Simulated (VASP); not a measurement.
Computed with PBE GGA, VASP's PBE PAW potentials (set 64) (plane waves; VASP).

VASP input:

**INCAR**
```
# general
SYSTEM=Ca(110) slab
PREC  =Normal
ENCUT =400   # plane-wave cut-off (eV)
LREAL =.False.   # projection in real space or not
LASPH =.True.

# electronic loop
EDIFF =1E-6   # SCF stop (eV)
NELM  =100   # most electronic steps
NELMIN=4
ALGO  =Normal

# smearing
ISMEAR=1   # Methfessel-Paxton
SIGMA =0.1

# functional
GGA   =PE

# output
LWAVE =.False.
LCHARG=.False.
LORBIT=11   # lm-projected
LVHAR =.True.

# other
LDIPOL=.True.
IDIPOL=3
DIPOL =0.5 0.5 0.5
```

KPOINTS:
```
Automatic mesh
0
Gamma
7 5 1
0 0 0
```

File POSCAR:
```
Ca(110) slab
1
    3.9066755651     0.0000000000     0.0000000000
    0.0000000000     5.5248733426     0.0000000000
    0.0000000000     0.0000000000    30.4785113312
Ca
8
Direct
  0.0000000000   0.0000000000   0.2766427142
  0.5000000000   0.5000000000   0.3398235064
  0.0000000000   0.0000000000   0.4028723709
  0.5000000000   0.5000000000   0.4679089572
  0.0000000000   0.0000000000   0.5320910428
  0.5000000000   0.5000000000   0.5971276291
  0.0000000000   0.0000000000   0.6601764936
  0.5000000000   0.5000000000   0.7233572858
```

POTCAR, in this order: Ca_sv (PBE.64 set). Program: vasp_std. Read from the step before: WAVECAR.

Output

### OSZICAR
```
       N       E                     dE             d eps       ncg     rms          rms(c)
DAV:   1    -0.140130999224E+02   -0.14013E+02   -0.22796E-04  1488   0.643E-02    0.211E-02
DAV:   2    -0.140133168595E+02   -0.21694E-03   -0.16404E-03  1424   0.166E-01    0.395E-02
DAV:   3    -0.140130317218E+02    0.28514E-03   -0.72319E-04  1360   0.127E-01    0.263E-03
DAV:   4    -0.140130364436E+02   -0.47218E-05   -0.56671E-05  1320   0.173E-02    0.295E-03
DAV:   5    -0.140130360874E+02    0.35623E-06   -0.28223E-06  1024   0.709E-03
   1 F= -.14013036E+02 E0= -.14014470E+02  d E =0.430025E-02
```

**OUTCAR**
```
------------------------ aborting loop because EDIFF is reached ----------------------------------------
  FORCE on cell =-STRESS in cart. coord.  units (eV):
  Direction    XX          YY          ZZ          XY          YZ          ZX
  --------------------------------------------------------------------------------------
  Total        0.2063413     -1.3270084     -0.3725897      0.0000000      0.0000000      0.0000000
  in kB        0.5025431     -3.2319216     -0.9074402      0.0000000      0.0000000      0.0000000
  external PRESSURE =      -1.2122729 kB  Pullay stress =       0.0000000 kB
  volume of cell :      657.84
      direct lattice vectors                 reciprocal lattice vectors
     3.906675565  0.000000000  0.000000000     0.255972113  0.000000000  0.000000000
     0.000000000  5.524873343  0.000000000     0.000000000  0.180999624  0.000000000
     0.000000000  0.000000000 30.478511331     0.000000000  0.000000000  0.032810001
 POSITION                                       TOTAL-FORCE (eV/Angst)
 -----------------------------------------------------------------------------------
      0.00000      0.00000      8.43166         0.000000      0.000000      0.016580
      1.95334      2.76244     10.35731         0.000000      0.000000      0.001437
      0.00000      0.00000     12.27895         0.000000      0.000000      0.006927
      1.95334      2.76244     14.26117         0.000000      0.000000     -0.004399
      0.00000      0.00000     16.21734         0.000000      0.000000      0.004399
      1.95334      2.76244     18.19956         0.000000      0.000000     -0.006927
      0.00000      0.00000     20.12120         0.000000      0.000000     -0.001437
      1.95334      2.76244     22.04685         0.000000      0.000000     -0.016580
 -----------------------------------------------------------------------------------
    total drift:                                0.000000      0.000000      0.000000
  FREE ENERGIE OF THE ION-ELECTRON SYSTEM (eV)
  ---------------------------------------------------
  free  energy   TOTEN  =       -14.0130360874 eV

  energy  without entropy=      -14.0173363349  energy(sigma->0) =      -14.01446950

 total charge

# of ion       s       p       d       tot
------------------------------------------
    1        2.102   5.819   0.129   8.050
    2        2.085   5.831   0.158   8.074
    3        2.085   5.833   0.155   8.073
    4        2.085   5.832   0.156   8.073
    5        2.085   5.832   0.156   8.073
    6        2.085   5.833   0.155   8.073
    7        2.085   5.831   0.158   8.074
    8        2.102   5.819   0.129   8.050
--------------------------------------------------
tot         16.713  46.630   1.196  64.540
```
(Selected blocks of OUTCAR.)

The cell is a thin slab with vacuum, built from Ca (fcc): (110) face.
